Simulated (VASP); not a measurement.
Level of theory: PBEsol GGA, VASP's PBE PAW potentials (set 64) (plane waves; VASP).

Gaps are without spin-orbit coupling.

| Quantity | Result |
|---|---|
| volume per atom | 22.63 Å³/atom |
| band gap (over mesh and band path) | 0.44 eV |
| smallest direct gap (over mesh and band path) | 0.44 eV |
| Hill bulk modulus | 70.3 GPa |
| Hill shear modulus | 43.3 GPa |

Q: Which relaxed crystal gives these values?
(A) MgTe, F-43m (216)
(B) ZnCl2, P4_2/nmc (137)
(C) Mg2ZnP2, P3m1 (156)
(D) GaAs, F-43m (216)

A: D, GaAs, F-43m (216)
